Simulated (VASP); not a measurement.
# BNH₆: screened Coulomb integrals of an active space by constrained RPA

BNH₆, molecule in box, 8 atoms in the cell. PBE, constrained RPA for the effective Coulomb interaction; PAW potentials B_GW, N_GW, H_GW (PBE set).

Target states: HOMO-1 to LUMO+1; Empty bands asked for: 150; Cutoff of the response function (eV): 100.

## Input

INCAR.step1:
```
SYSTEM = BH6N
ENCUT = 420 ; PREC = Accurate
ISMEAR = -1 ; SIGMA = 0.02
LASPH = .TRUE. ; EDIFF = 1E-7
GGA = PE ; ALGO = Normal
NELM = 150 ; LWAVE = .TRUE.
LCHARG = .FALSE.
```

INCAR.step2, as INCAR.step1 but for:
```
- ALGO = Normal
- NELM = 150
+ ALGO = Exact
+ NELM = 1
+ NBANDS = 157
+ LOPTICS = .TRUE.
```

INCAR.step3:
```
ALGO = CRPA
ENCUT = 420
ENCUTGW = 100
GGA = PE
ISMEAR = -1
LASPH = True
LCHARG = False
LOCALIZED_BASIS = BLOCH
LWAVE = False
NBANDS = 160
NCRPA_BANDS = 6 7 8 9
NTARGET_STATES = 6 7 8 9
PREC = Accurate
PRECFOCK = Fast
SIGMA = 0.02
```

KPOINTS:
```
k-points
0
Gamma
  1 1 1
```

POSCAR:
```
BH6N
1.0
    7.9900000000      0.0000000000      0.0000000000
    0.0000000000      7.6200000000      0.0000000000
    0.0000000000      0.0000000000      8.3800000000
B N H
1 1 6
Direct
    0.4870713400      0.5243766500      0.4123806700
    0.5368585700      0.4579855600      0.5922255400
    0.5012265300      0.3958727100      0.3281801900
    0.3442302900      0.5767257200      0.4229057300
    0.5866583200      0.6393110200      0.3809964300
    0.5286357900      0.5579986900      0.6718198100
    0.6557697100      0.4112401600      0.5950417800
    0.4591990000      0.3606889800      0.6290751800
```

Commands (each step's output is kept before the next begins):
```
cat potpaw_PBE.64/B_GW/POTCAR potpaw_PBE.64/N_GW/POTCAR potpaw_PBE.64/H_GW/POTCAR > POTCAR
cp INCAR.step1 INCAR
mpirun -np 4 vasp_std > vasp.out
cp INCAR.step2 INCAR
mpirun -np 4 vasp_std > vasp.out
cp INCAR.step3 INCAR
mpirun -np 4 vasp_std > vasp.out
```

## Result

- Screened Coulomb integral, mean over all pairs of target states (eV): 5.74
- Bare Coulomb integral, mean over all pairs (eV): 6.80

Target levels:

| State | Energy (eV) | Occupation |
|---|---|---|
| 1 | -6.02 | 1.00 |
| 2 | -6.02 | 1.00 |
| 3 | -1.08 | 0.00 |
| 4 | 0.88 | 0.00 |

Screened density-density integrals (eV):

| State | 1 | 2 | 3 | 4 |
|---|---|---|---|---|
| 1 | 9.22 | 7.75 | 4.85 | 4.83 |
| 2 | 7.75 | 9.25 | 4.85 | 4.84 |
| 3 | 4.85 | 4.85 | 5.22 | 4.56 |
| 4 | 4.83 | 4.84 | 4.56 | 4.86 |

Screened exchange integrals (eV):

| State | 1 | 2 | 3 | 4 |
|---|---|---|---|---|
| 1 | 9.22 | 0.74 | 0.04 | 0.05 |
| 2 | 0.74 | 9.25 | 0.04 | 0.06 |
| 3 | 0.04 | 0.04 | 5.22 | 0.40 |
| 4 | 0.05 | 0.06 | 0.40 | 4.86 |

Bare density-density integrals (eV):

| State | 1 | 2 | 3 | 4 |
|---|---|---|---|---|
| 1 | 12.24 | 10.01 | 5.33 | 5.39 |
| 2 | 10.01 | 12.27 | 5.32 | 5.41 |
| 3 | 5.33 | 5.32 | 5.84 | 5.07 |
| 4 | 5.39 | 5.41 | 5.07 | 5.38 |

Limits: states of equal energy are mixed arbitrarily, so only means over all pairs are fixed, not single integrals; states 3 and 4 reach far out, so the box's size bears on the integrals with them; the molecule sits in a small periodic box, and no larger one was tried.

VASP 6.6.1 took 580 s on 4 cores (Intel Xeon 6975P-C (Granite Rapids)), a shared host.
